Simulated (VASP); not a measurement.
Crystal: GaF.

```xyz
2
Lattice="0.0000 2.5770 2.5770 2.5770 0.0000 2.5770 2.5770 2.5770 0.0000" Properties=species:S:1:pos:R:3 pbc="T T T"
Ga    1.2885    1.2885    1.2885
F     0.0000    0.0000    0.0000
```

The cell was built by a generator and needn't be a form met in nature.

```yaml
Program: VASP 6.6.1
Task: relaxation of cell and atoms
Functional: PBE
Potentials_or_basis: VASP PAW PBE potentials, release 64 (Ga_d_GW, F_GW)
Cutoff: 630 eV
k_mesh: 9 × 9 × 9
Occupations: fermi-dirac, width 0.05 eV
Spin: no spin polarisation
```

At the start: pressure 14.2 GPa; volume 17.11 Å³/atom.

Q: How do energy, volume and symmetry change on relaxing?

A: Over 4 steps the energy falls by 180.1 meV/atom and the volume is 21.95 Å³/atom (+28.3 %); space group F-43m (No. 216, to 0.05 Å).

The path:
| step | energy change (eV) | largest force (eV/Å) | pressure (GPa) | volume (Å³) |
| --- | --- | --- | --- | --- |
| 1 | 0.0000 | 0.0000 | 14.22 | 34.23 |
| 2 | -0.3529 | 0.0000 | 1.52 | 42.31 |
| 3 | -0.3598 | 0.0000 | -0.35 | 44.29 |
| 4 | -0.3603 | 0.0000 | -0.01 | 43.90 |

Final structure:
```yaml
crystal:
  lattice:
    - [0.00000, 2.80001, 2.80001]
    - [2.80001, 0.00000, 2.80001]
    - [2.80001, 2.80001, 0.00000]
  atoms:
    - { symbol: Ga, position: [0.25000, 0.25000, 0.25000] }
    - { symbol: F, position: [0.00000, 0.00000, 0.00000] }
```

Caveat: the volume moved by over 15 % at a fixed basis, so the end points are rough.

Run time: the PBE cell relaxation behind this (2 atoms in its input) took 33 s of wall time on one MPI rank of Intel Xeon 6975P-C (Granite Rapids). Launch command: `mpirun -np 1 vasp_std > vasp.out`. The host was shared with other jobs.
